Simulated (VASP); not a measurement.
A convergence study with VASP on Pd (fcc): one setting is varied, all else stays as given below, so the limit is that of these other settings.

```
Pd
1.0
    0.00000     1.94500     1.94500
    1.94500     0.00000     1.94500
    1.94500     1.94500     0.00000
Pd
1
Cartesian
  0.00000   0.00000   0.00000
```

Computed with PBE GGA, VASP's PBE PAW potentials (set 64) (plane waves; VASP). The tightest run used: 550 eV cut-off, 26×26×26 Γ-centred mesh, tetrahedra with Blöchl corrections, potentials Pd.

Problem. The settings run are 3×3×3 mesh; 4×4×4 mesh; 5×5×5 mesh; 6×6×6 mesh; 7×7×7 mesh; 8×8×8 mesh; 9×9×9 mesh; 10×10×10 mesh; 11×11×11 mesh; 12×12×12 mesh; 13×13×13 mesh; 14×14×14 mesh; 15×15×15 mesh; 16×16×16 mesh; 17×17×17 mesh; 18×18×18 mesh; 19×19×19 mesh; 20×20×20 mesh; 21×21×21 mesh; 22×22×22 mesh; 23×23×23 mesh; 24×24×24 mesh; 25×25×25 mesh; 26×26×26 mesh. From which on does the stress (every component) stay within 0.5 GPa of the tightest run?

Solution. From 8×8×8 mesh on: it is off by 0.43 there and by no more than 0.5 in any finer run, while 7×7×7 mesh is off by 0.95.
```csv
setting,E (eV/atom),pressure (GPa),irreducible k-points,difference judged (GPa)
3×3×3 mesh,-4.7028,16.56,4,9.44
4×4×4 mesh,-5.3740,7.41,8,0.29
5×5×5 mesh,-5.0223,10.09,10,2.97
6×6×6 mesh,-5.2671,6.87,16,0.25
7×7×7 mesh,-5.2015,8.07,20,0.95
8×8×8 mesh,-5.1956,7.55,29,0.43
9×9×9 mesh,-5.2122,7.33,35,0.21
10×10×10 mesh,-5.2049,7.17,47,0.05
11×11×11 mesh,-5.1987,7.43,56,0.31
12×12×12 mesh,-5.2049,7.25,72,0.13
13×13×13 mesh,-5.2042,7.21,84,0.10
14×14×14 mesh,-5.2001,7.31,104,0.19
15×15×15 mesh,-5.2045,7.11,120,0.01
16×16×16 mesh,-5.2031,7.21,145,0.09
17×17×17 mesh,-5.2027,7.21,165,0.09
18×18×18 mesh,-5.2046,7.13,195,0.01
19×19×19 mesh,-5.2023,7.20,220,0.08
20×20×20 mesh,-5.2039,7.12,256,0.01
21×21×21 mesh,-5.2038,7.14,286,0.02
22×22×22 mesh,-5.2027,7.17,328,0.05
23×23×23 mesh,-5.2040,7.12,364,0.00
24×24×24 mesh,-5.2036,7.13,413,0.01
25×25×25 mesh,-5.2032,7.13,455,0.01
26×26×26 mesh,-5.2038,7.12,511,0.00
```

The compound is Pd in the fcc structure. The cell was not relaxed at this level.
